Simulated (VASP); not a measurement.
A cell of K₂S (antifluorite) near equilibrium:

```xyz
3
Lattice="0.0000 3.7297 3.7297 3.7297 0.0000 3.7297 3.7297 3.7297 0.0000" Properties=species:S:1:pos:R:3 pbc="T T T"
K      1.8649     1.8649     1.8649
K      5.5946     5.5946     5.5946
S      3.7297     3.7297     0.0000
```

Method: PBE GGA, VASP's PBE PAW potentials (set 64) (plane waves; VASP).

| run | ΔE (meV/atom) | σxx | σyy | σzz | largest shear component, with its sign (GPa) | gap (eV) |
|---|---|---|---|---|---|---|
| as it is | 0.0 | 0.05 | 0.05 | 0.05 | 0.00 | 2.32 |
| after one change | 5.0 | -0.31 | -1.27 | -0.31 | 0.00 | 2.19 |
Stress is in GPa, positive when the cell is compressed; gaps are those on the k-mesh, and 0.00 means metallic.

Question: What was changed between the two runs?
(A) uniaxial strain of -4.0 % along x
(B) shear strain γ_yz = +3.0 % with the ions relaxed
(C) uniaxial strain of +4.0 % along y

Answer: C, uniaxial strain of +4.0 % along y

The compound is K2S in the antifluorite structure.
